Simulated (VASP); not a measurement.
Given:

```yaml
crystal:
  lattice:
    - [0.00000, 3.00027, 3.00027]
    - [3.00027, 0.00000, 3.00027]
    - [3.00027, 3.00027, 0.00000]
  atoms:
    - { symbol: Hg, position: [0.00000, 0.00000, 0.00000] }
    - { symbol: S, position: [0.25000, 0.25000, 0.25000] }
```

Computed with Hartree-Fock, VASP's PBE PAW potentials (set 64) (plane waves; VASP 6.6.1). Run with 520 eV cut-off, 6×6×6 Γ-centred mesh, Gaussian smearing of 0.050 eV, potentials Hg S.

Problem. Give the stress tensor in GPa (positive for a compressed cell).

Solution. 
```
1.76  0.00  0.00
0.00  1.76  0.00
0.00  0.00  1.76
```
The pressure is its mean diagonal, 1.76 GPa.

The compound is HgS in the zinc blende structure, metacinnabar; cinnabar is the stable form. It was relaxed first, which changed the volume by +8 %. The cell's shape comes from a PBE relaxation.
